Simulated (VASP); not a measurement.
All values below come from LDA (Ceperley-Alder, Perdew-Zunger), VASP's LDA PAW potentials (set 64) (plane waves; VASP).

VASP input:

File POSCAR:
```
Be2C
1.0
  0.0000000000   2.0791527866   2.0791527866
  2.0791527866   0.0000000000   2.0791527866
  2.0791527866   2.0791527866   0.0000000000
Be C
2 1
Cartesian
  1.0395763933   1.0395763933   1.0395763933
  3.1187291799   3.1187291799   3.1187291799
  0.0000000000   0.0000000000   0.0000000000
```

File KPOINTS:
```
Automatic mesh
0
Gamma
9 9 9
0 0 0
```

INCAR:
```
! general
SYSTEM  = Be2C
PREC    = Accurate
ENCUT   = 620
LREAL   = .FALSE.
LASPH   = .TRUE.

! electronic loop
EDIFF   = 1E-6
NELM    = 100
ALGO    = Normal

! smearing
ISMEAR  = 0
SIGMA   = 0.05

! ions
IBRION  = 2
NSW     = 40
ISIF    = 3
EDIFFG  = -0.02
PSTRESS = 300

! output
LWAVE   = .FALSE.
LCHARG  = .FALSE.
```

POTCAR, in this order: Be C (LDA.64 set). Program: vasp_std.

Energy and stress use the plane-wave basis of the starting cell.

**Question.** Estimate the energy per atom (σ→0), volume per atom.

**Answer.** 
| Item | Result |
|---|---|
| energy per atom (σ→0) | -6.417 eV/atom |
| volume per atom | 5.80 Å³/atom |

**OSZICAR**
```
...
       N       E                     dE             d eps       ncg     rms          rms(c)
DAV:   1    -0.192547116100E+02   -0.80022E-01   -0.11131E-01   576   0.316E+00    0.362E-01
DAV:   2    -0.192511220081E+02    0.35896E-02   -0.13287E-02   568   0.789E-01    0.106E-01
DAV:   3    -0.192509241673E+02    0.19784E-03   -0.10125E-03   728   0.232E-01    0.294E-02
DAV:   4    -0.192508939630E+02    0.30204E-04   -0.21357E-05   616   0.391E-02    0.808E-03
DAV:   5    -0.192508921001E+02    0.18629E-05   -0.36028E-06   544   0.129E-02    0.244E-03
DAV:   6    -0.192508920914E+02    0.86847E-08   -0.83369E-08   280   0.341E-03
   3 F= -.15995525E+02 E0= -.15995525E+02  d E =-.188672E-01
```

The compound is Be2C in the antifluorite structure. This run relaxes it under an external pressure of 30 GPa. Symmetry was kept, so distortions that lower it aren't found.
